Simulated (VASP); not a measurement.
# TiAu4 in VASP: further runs

The runs below take TiAu4 through single point, with PBE.

Everything below comes from runs of VASP 6.6.1. Logs are shortened: lines on timing, memory, paths and dates and some standing lists are left out, and cuts for length are marked.

**1. The cell of the first run**

The cell holds a disordered packing, 20 atoms: a = 7.345 Å, b = 7.430 Å, c = 7.130 Å, α = 91.61°, β = 91.68°, γ = 89.09°.

**2. Single point, PBE**

Contents of INCAR:

```
SYSTEM = TiAu4
ALGO = Normal ; EDIFF = 1E-6
ENCUT = 400 ; GGA = PE
GGA_COMPAT = .False. ; ISIF = 2
ISMEAR = -1 ; ISYM = 0
LASPH = .True. ; LCHARG = .False.
LREAL = .False. ; LWAVE = .False.
NBANDS = 128 ; NELM = 120
PREC = Accurate ; SIGMA = 0.212
```

Contents of KPOINTS:

```
Automatic mesh
0
Gamma
  1 1 1
  0.25 0.25 0.25
```

Contents of POSCAR:

```
TiAu4
1.0
    7.3435470000      0.0577810000     -0.1056700000
    0.0577810000      7.4295150000     -0.1020490000
   -0.1056700000     -0.1020490000      7.1280560000
Ti Au
4 16
Direct
    0.6489948835      0.3568947102      0.0734566392
    0.3121585290      0.0942774452      0.1899335121
    0.4792229795      0.3351275104      0.6842384403
    0.1639757158      0.4198154986      1.0816100583
    0.9511766538      0.0469197857      0.2202000032
    0.8711269289      0.9798914845      0.5712752437
    0.1068820824      0.6535371530      0.6530768056
    0.1016626744      0.2706818979      0.4919929798
    0.0939609158      0.1065120995      0.8785916249
    0.3074710479      0.7180185329      0.9457265121
    0.3893055156     -0.0117512090      0.5472731576
    0.4853367917      0.4874739607      0.3819179828
    0.1824422425      0.7722510292      0.3243079343
    0.5971273426      0.0638702389      0.9054622102
    0.5524059177      0.7075918670      0.6755671919
    0.8198216246      0.7301889433      0.9240151316
    0.6679441428      0.2136245034      0.4130656135
    0.8787957869      0.4254864229      0.7668420134
    0.5821407290      0.8403866594      0.2160233350
    0.9458579133      0.5369858076      0.3098288889
```

Potentials or basis: VASP PAW PBE potentials, release 64 (Ti_sv, Au).

Started as:

```console
cat potpaw_PBE.64/Ti_sv/POTCAR potpaw_PBE.64/Au/POTCAR > POTCAR
mpirun -np 1 vasp_std > vasp.out
```

OUTCAR:

```text
SYSTEM = TiAu4
   EDIFF = 1E-6
   ENCUT = 400
   GGA = PE
   ISIF = 2
   ISMEAR = -1
   ISYM = 0
   LASPH = .True.
   LREAL = .False.
   NELM = 120
   PREC = Accurate

 ion  position               nearest neighbor table
   1  0.649  0.357  0.073-  14 2.48  17 2.67  12 2.69  18 2.86  20 3.02
   2  0.312  0.094  0.190-   5 2.70   9 2.70  19 2.72  11 2.73   4 2.76  13 2.79   8 2.95  14 2.96
                            17 3.15  10 3.25
   3  0.479  0.335  0.684-  12 2.46  17 2.55  14 2.71  11 2.81  15 2.83  18 3.06   8 3.10
   4  0.164  0.420  0.082-  20 2.45  10 2.69   9 2.75   2 2.76  18 3.03  13 3.10  12 3.18   8 3.21

   5  0.951  0.047  0.220-   6 2.65   2 2.70   9 2.73   8 2.74  13 2.74  17 2.78  19 3.13  16 3.26
                            14 3.39
   6  0.871  0.980  0.571-  17 2.54   5 2.65   9 2.84   8 2.85   7 3.02  16 3.20  14 3.21  15 3.23
                            13 3.27  19 3.41  11 3.54  18 3.56
   7  0.107  0.654  0.653-  10 2.56  18 2.57  13 2.61  20 2.81  16 2.94   6 3.02   8 3.04  15 3.30
                            11 3.38
   8  0.102  0.271  0.492-  20 2.63   5 2.74  18 2.80   6 2.85   2 2.95  11 2.98   7 3.04   9 3.05
                             3 3.10   4 3.21  17 3.25  12 3.39
   9  0.094  0.107  0.879-   2 2.70   5 2.73   4 2.75   6 2.84  18 2.94   8 3.05  10 3.30  11 3.34
                            16 3.50
  10  0.307  0.718  0.946-   7 2.56  15 2.67   4 2.69  19 2.89  13 2.89   2 3.25   9 3.30  14 3.39
                            16 3.58  11 3.59
  11  0.389  0.988  0.547-  15 2.57  13 2.68   2 2.73   3 2.81  17 2.87  19 2.96   8 2.98  14 2.98
                             9 3.34   7 3.38   6 3.54  10 3.59
  12  0.485  0.487  0.382-  17 2.43   3 2.46  15 2.66   1 2.69  19 3.01  13 3.07   4 3.18   8 3.39
                            20 3.46
  13  0.182  0.772  0.324-  20 2.48   7 2.61  11 2.68   5 2.74   2 2.79  10 2.89  12 3.07   4 3.10
                            19 3.11   6 3.27
  14  0.597  0.064  0.905-   1 2.48   3 2.71  19 2.81  16 2.95   2 2.96  11 2.98  15 3.09   6 3.21
                            10 3.39   5 3.39  18 3.59
  15  0.552  0.708  0.676-  11 2.57  16 2.61  12 2.66  10 2.67   3 2.83  14 3.09  18 3.22   6 3.23
                             7 3.30  19 3.46
  16  0.820  0.730  0.924-  18 2.53  15 2.61  19 2.85   7 2.94  14 2.95   6 3.20  20 3.24   5 3.26
                             9 3.50  10 3.58
  17  0.668  0.214  0.413-  12 2.43   6 2.54   3 2.55   1 2.67   5 2.78  11 2.87  19 3.14   2 3.15
                             8 3.25  20 3.29  18 3.30
  18  0.879  0.425  0.767-  16 2.53   7 2.57   8 2.80   1 2.86   9 2.94   4 3.03   3 3.06  15 3.22
                            17 3.30  20 3.44   6 3.56  14 3.59
  19  0.582  0.840  0.216-   2 2.72  14 2.81  16 2.85  10 2.89  11 2.96  12 3.01  13 3.11   5 3.13
                            17 3.14   6 3.41  15 3.46  20 3.53
  20  0.946  0.537  0.310-   4 2.45  13 2.48   8 2.63   7 2.81   1 3.02  16 3.24  17 3.29  18 3.44
                            12 3.46  19 3.53

IMPORTANT INFORMATION: All symmetrisations will be switched off!
NOSYMM: (Re-)initialisation of all symmetry stuff for point group C_1.

----------------------------------------------------------------------------------------

                                     Primitive cell

  volume of cell :     388.7176

  direct lattice vectors                    reciprocal lattice vectors
     7.343547000  0.057781000 -0.105670000     0.136210939 -0.001031810  0.002004490
     0.057781000  7.429515000 -0.102049000    -0.001031810  0.134632578  0.001912175
    -0.105670000 -0.102049000  7.128056000     0.002004490  0.001912175  0.140347796

  length of vectors
     7.344534521  7.430440483  7.129569586     0.136229595  0.134650109  0.140375134

  position of ions in fractional coordinates (direct lattice)
     0.648994884  0.356894710  0.073456639
     0.312158529  0.094277445  0.189933512
     0.479222980  0.335127510  0.684238440
     0.163975716  0.419815499  0.081610058
     0.951176654  0.046919786  0.220200003
     0.871126929  0.979891485  0.571275244
[... 12 lines left out ...]
     0.582140729  0.840386659  0.216023335
     0.945857913  0.536985808  0.309828889

  ion indices of the primitive-cell ions
   primitive index   ion index
                 1           1
                 2           2
                 3           3
                 4           4
                 5           5
                 6           6
[... 12 lines left out ...]
                19          19
                20          20

----------------------------------------------------------------------------------------

 KPOINTS: Automatic mesh

Automatic generation of k-mesh.
 Grid dimensions read from file:
 generate k-points for:    1    1    1

 Generating k-lattice:

  Cartesian coordinates                     Fractional coordinates (reciprocal lattice)
     0.136210939 -0.001031810  0.002004490     1.000000000  0.000000000  0.000000000
    -0.001031810  0.134632578  0.001912175    -0.000000000  1.000000000  0.000000000
     0.002004490  0.001912175  0.140347796     0.000000000  0.000000000  1.000000000

  Length of vectors
     0.136229595  0.134650109  0.140375134

  Shift w.r.t. Gamma in fractional coordinates (k-lattice)
     0.250000000  0.250000000  0.250000000

 Subroutine IBZKPT returns following result:
 ===========================================

 Found      1 irreducible k-points:

 Following reciprocal coordinates:
            Coordinates               Weight
  0.250000  0.250000  0.250000      2.000000
   k-points           NKPTS =      1   k-points in BZ     NKDIM =      1   number of bands    NBANDS=    128
   number of dos      NEDOS =    301   number of ions     NIONS =     20
   total plane-waves  NPLWV = 110592
   dimension x,y,z NGX =    48 NGY =   48 NGZ =   48
   dimension x,y,z NGXF=    96 NGYF=   96 NGZF=   96
   ions per type =               4  16
   NGX,Y,Z   is equivalent  to a cutoff of  10.86, 10.74, 11.19 a.u.
   NGXF,Y,Z  is equivalent  to a cutoff of  21.73, 21.48, 22.39 a.u.
 SYSTEM =  TiAu4
   PREC   = accura    normal or accurate (medium, high low for compatibility)
   ISTART =      0    job   : 0-new  1-cont  2-samecut
   ICHARG =      2    charge: 1-file 2-atom 10-const
   ISPIN  =      1    spin polarized calculation?
   LNONCOLLINEAR =      F non collinear calculations
   LSORBIT =      F    spin-orbit coupling
   LASPH  =      T    aspherical Exc in radial PAW
   ENCUT  =  400.0 eV  29.40 Ry    5.42 a.u.  11.98 12.12 11.63*2*pi/ulx,y,z
   NELM   =    120;   NELMIN=  2; NELMDL= -5     # of ELM steps
   EDIFF  = 0.1E-05   stopping-criterion for ELM
   LREAL  =      F    real-space projection
   EDIFFG = 0.1E-04   stopping-criterion for IOM
   NSW    =      0    number of steps for IOM
   IBRION =     -1    ionic relax: 0-MD 1-quasi-New 2-CG
   NFREE  =      0    steps in history (QN), initial steepest desc. (CG)
   ISIF   =      2    stress and relaxation
   ISYM   =      0    0-nonsym 1-usesym 2-fastsym
   POTIM  = 0.5000    time-step for ionic-motion
   TEBEG  =    0.0;   TEEND  =   0.0 temperature during run
   PSTRESS=    0.0 pullay stress
   NELECT =     224.0000    total number of electrons
   NUPDOWN=      -1.0000    fix difference up-down
   EMIN   =  10.00;   EMAX   =-10.00  energy-range for DOS
   EFERMI =   0.00;   METHOD = LEGACY
   ISMEAR =    -1;   SIGMA  =   0.21  broadening in eV -4-tet -1-fermi 0-gaus
   EFERMI_NEDOS =   21; number of points for ismear=-14 and -15
   IALGO  =     38    algorithm
   IMIX   =      4    mixing-type and parameters
     AMIX     =   0.40;   BMIX     =  1.00
     AMIX_MAG =   1.60;   BMIX_MAG =  1.00
  volume/ion in A,a.u.               =      19.44       131.16
  Fermi-wavevector in a.u.,A,eV,Ry     =   1.362321  2.574413 25.251304  1.855918
  Thomas-Fermi vector in A             =   2.488821
   LORBIT       =      0    0 simple, 1 ext, 2 COOP (PROOUT), +10 PAW based schemes
   GGA     = PE    functional components
   LHFCALC =     F    Hartree Fock is set to
   AEXX    =    0.0000 exact exchange contribution
   IVDW    =     0    specifies the selected vdW correction
   LEPSILON=     F    determine dielectric tensor
   LRPA    =     F    only Hartree local field effects (RPA)
 non-spin polarized calculation
  energy-cutoff  :      400.00
  volume of cell :      388.72
 maximum number of plane-waves:      7051
 NGX is ok and might be reduce to    48
   NGX = 23   NGY = 25   NGZ = 23

 number of electron     223.9999999 magnetization

 Free energy of the ion-electron system (eV)
  ---------------------------------------------------
  ext. energy  EPLUGINS =         0.00000000
  ---------------------------------------------------
  free energy    TOTEN  =       -80.32935075 eV

  energy without entropy =      -78.14970177  energy(sigma->0) =      -79.23952626

 E-fermi :   7.7002     XC(G=0): -11.6437

 val. band max:        7.6992911154   @ k =   0.2500   0.2500   0.2500
 cond. band min:       7.7669341221   @ k =   0.2500   0.2500   0.2500
 fundamental gap:      0.0676430067
 Fermi energy:         7.7002431277

 k-point     1 :       0.2500    0.2500    0.2500
  band No.  band energies     occupation
      1     -49.9581      2.00000
      2     -49.9310      2.00000
      3     -49.8788      2.00000
      4     -49.8211      2.00000
      5     -26.3186      2.00000
      6     -26.2825      2.00000
[... 116 lines left out ...]
    123       8.8659      0.00815
    124       8.9874      0.00460
 [bands above 124 left out]

------------------------ aborting loop because EDIFF is reached ----------------------------------------

  FORCE on cell =-STRESS in cart. coord.  units (eV):
  Direction    XX          YY          ZZ          XY          YZ          ZX
  --------------------------------------------------------------------------------------
  -------------------------------------------------------------------------------------
  Total        3.8907769     13.9798238     15.2759988      2.5367171      1.4092290      6.1449592
  in kB       16.0366166     57.6206445     62.9630894     10.4555875      5.8084196     25.3276802
  external PRESSURE =      45.5401168 kB  Pullay stress =       0.0000000 kB

 VOLUME and BASIS-vectors are now :
 -----------------------------------------------------------------------------
  energy-cutoff  :      400.00
  volume of cell :      388.72
      direct lattice vectors                 reciprocal lattice vectors
     7.343547000  0.057781000 -0.105670000     0.136210939 -0.001031810  0.002004490
     0.057781000  7.429515000 -0.102049000    -0.001031810  0.134632578  0.001912175
    -0.105670000 -0.102049000  7.128056000     0.002004490  0.001912175  0.140347796

 POSITION                                       TOTAL-FORCE (eV/Angst)
 -----------------------------------------------------------------------------------
      4.77878      2.68156      0.41860         0.752694      1.474765     -0.264636
      2.27773      0.69909      1.31125         1.024234      0.395546     -0.097820
      3.46626      2.44770      4.79245        -1.270719     -0.657048      1.911783
      1.21980      3.12017      0.52155         0.574749     -0.098707     -0.959379
      6.96445      0.38108      1.46430        -0.743496     -0.042753     -1.714130
      6.39341      7.27216      3.88003         0.238197     -1.836959      1.734761
[... 12 lines left out ...]
      4.30071      6.25526      1.39255         0.417874     -0.374112      0.276902
      6.94424      4.01258      2.05373        -3.700544     -0.825710     -0.377505
 -----------------------------------------------------------------------------------
    total drift:                               -0.000042     -0.001407      0.001021

  FREE ENERGIE OF THE ION-ELECTRON SYSTEM (eV)
  ---------------------------------------------------
  free  energy   TOTEN  =       -80.3293507477 eV

  energy  without entropy=      -78.1497017714  energy(sigma->0) =      -79.23952626
```

Run time: 1.9 min. Hardware: 1 thread of Intel Xeon 8481C, shared host; peak memory 0.32 GiB.

What came out:

```
Free energy   : -80.3294 eV
Pressure      : 4.6 GPa
Largest force : 4.946 eV/Å
```

Forces on the atoms (eV/Å):
```
Ti   0.753  1.475 -0.265
Ti   1.024  0.396 -0.098
Ti  -1.271 -0.657  1.912
Ti   0.575 -0.099 -0.959
Au  -0.743 -0.043 -1.714
Au   0.238 -1.837  1.735
Au   0.476  0.505 -0.286
Au   1.608 -0.630  0.719
Au   0.271  0.150 -0.522
Au   0.352  0.107  1.819
Au  -0.642  1.532  0.397
Au  -2.589  3.371 -2.530
Au   1.955  0.972 -1.241
Au  -0.272 -0.466 -0.177
Au   0.871 -0.883 -0.162
Au   0.553  1.567  1.985
Au   1.272 -1.549 -0.631
Au  -1.148 -2.710  0.118
Au   0.418 -0.374  0.277
Au  -3.701 -0.826 -0.378
```

Caveat: the k points lie up to 0.88 Å⁻¹ apart, too coarse for converged energies, forces and pressures; the atoms stand as in a frame of molecular dynamics; spin-orbit coupling is left out, which moves the levels of the heavy elements.

**3. Single point, PBE**

Contents of INCAR:

```
SYSTEM = TiAu4
PREC = Accurate
ENCUT = 400
EDIFF = 1E-6
ISMEAR = -1
SIGMA = 0.212
LREAL = .False.
LASPH = .True.
NELM = 120
ALGO = Normal
ISIF = 2
LWAVE = .False.
LCHARG = .False.
GGA = PE
ISYM = 0
NBANDS = 128
GGA_COMPAT = .False.
```

KPOINTS is that of step 2.

Contents of POSCAR:

```
TiAu4
1.0
    7.3435470000      0.0577810000     -0.1056700000
    0.0577810000      7.4295150000     -0.1020490000
   -0.1056700000     -0.1020490000      7.1280560000
Ti Au
4 16
Direct
    0.6745649261      0.4131306521      0.0913915162
    0.3269950714      0.1231926161      0.1602807627
    0.4459416298      0.3192491359      0.7320228274
    0.1673072163      0.4829783054      0.9985178016
    0.9703357257      0.0487775866      0.2280157563
    0.8673112896      0.9440985360      0.5887401973
    0.1039459047      0.6609758961      0.6429306803
    0.1023792833      0.2286442116      0.4913539304
    0.1007119358      0.0705877657      0.8954335714
    0.3160060056      0.7485612940      0.9660506716
    0.3731226216     -0.0070568847      0.5411730378
    0.4688986537      0.5028561326      0.3759234616
    0.1702758460      0.7907485484      0.3095856917
    0.6088613719      0.0511356769      0.9265048880
    0.5608986062      0.7292517081      0.6808571037
    0.8077354037      0.7330305551      0.9466654632
    0.6705811089      0.2059585103      0.4014609545
    0.8692337984      0.4121710307      0.7536188797
    0.5774730394      0.8379544487      0.2107528321
    0.9618371483      0.5365306134      0.3058349631
```

Potentials or basis: VASP PAW PBE potentials, release 64 (Ti_sv, Au).

Started as:

```console
cat potpaw_PBE.64/Ti_sv/POTCAR potpaw_PBE.64/Au/POTCAR > POTCAR
mpirun -np 1 vasp_std > vasp.out
```

It took 2.3 min on 1 thread of Intel Xeon (Emerald Rapids), shared host; peak memory 0.31 GiB.

It converged, with:

| Item | Value |
| --- | --- |
| Free energy | -80.4757 eV |
| Pressure | 3.7 GPa |
| Largest force | 4.259 eV/Å |

Forces on the atoms (eV/Å):
```
Ti  -0.067 -0.127 -0.627
Ti   1.345  0.772  1.094
Ti  -0.302  0.186 -0.226
Ti  -1.650 -2.924  0.465
Au  -3.559  0.327 -2.317
Au  -0.643 -0.086  0.307
Au   1.022 -0.352  1.269
Au   1.100  2.530  2.272
Au   0.066  0.804 -2.184
Au   0.877  1.791 -1.441
Au   0.499  0.990  0.471
Au  -1.293  0.546 -0.222
Au   2.979 -0.283 -0.289
Au   0.124  1.934 -0.972
Au  -0.040 -1.331 -0.775
Au   2.021 -0.392  0.896
Au  -0.064 -0.113  0.118
Au  -0.643 -1.210  0.172
Au   0.589 -0.295  2.399
Au  -2.360 -2.766 -0.409
```

Stress tensor (GPa, compression positive):
```
2.39 3.27 4.12
3.27 4.33 1.24
4.12 1.24 4.51
```

Levels at points of the mesh, in eV from the Fermi level:
| k point | band 108 | band 109 | band 110 | band 111 | band 112 | band 113 | band 114 | band 115 | band 116 | band 117 |
| --- | --- | --- | --- | --- | --- | --- | --- | --- | --- | --- |
| (0.25, 0.25, 0.25) | -0.69 | -0.46 | -0.40 | -0.16 | -0.07 | 0.07 | 0.23 | 0.39 | 0.45 | 0.63 |

Caveat: the k points lie up to 0.88 Å⁻¹ apart, too coarse for converged energies, forces and pressures; the atoms stand as in a frame of molecular dynamics; spin-orbit coupling is left out, which moves the levels of the heavy elements.
